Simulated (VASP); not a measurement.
Input:

```xyz
1
Lattice="0.0000 1.7816 1.7816 1.7816 0.0000 1.7816 1.7816 1.7816 0.0000" Properties=species:S:1:pos:R:3 pbc="T T T"
Cu     0.0000     0.0000     0.0000
```

These are PBEsol GGA, VASP's PBE PAW potentials (set 64) (plane waves; VASP) values and carry that method's errors. Run with 480 eV cut-off, 22×22×22 Γ-centred mesh, first-order Methfessel-Paxton smearing of 0.10 eV, potentials Cu.

Stress in GPa, positive for a compressed cell; the cube axes lie along x, y and z, and the ions stay on their sites.

```tsv
strain	σxx	σyy	σzz
none	0.42	0.42	0.42
εxx = +0.5 %, εyy = +0.5 %	-1.31	-1.31	-1.04
εxx = -0.5 %, εyy = -0.5 %	2.28	2.28	1.93
εxx = +1.0 %, εyy = +1.0 %	-2.93	-2.93	-2.44
εxx = -1.0 %, εyy = -1.0 %	4.25	4.25	3.51
εxx = +1.5 %, εyy = +1.5 %	-4.49	-4.49	-3.72
εxx = -1.5 %, εyy = -1.5 %	6.32	6.32	5.20
εxx = +2.0 %, εyy = +2.0 %	-6.00	-6.00	-4.89
εxx = -2.0 %, εyy = -2.0 %	8.51	8.51	6.98
```

Fit C11 and C12 to these rows, and predict the stress for εxx = -3.0 %, εyy = -3.0 %.

Least squares on Δσ_i = −C11 ε_i − C12 (ε_j + ε_k) over all components shown gives C11 = 213 GPa and C12 = 149 GPa, and so σxx, σyy, σzz = 11.26, 11.26, 9.33 GPa. The run gave 13.22, 13.22, 10.84 GPa; the difference holds the non-linear terms and numerical noise.

Left out are shears, moved atoms, failed runs and, from the fit, strains over 2.5 %.

The compound is Cu in the fcc structure.
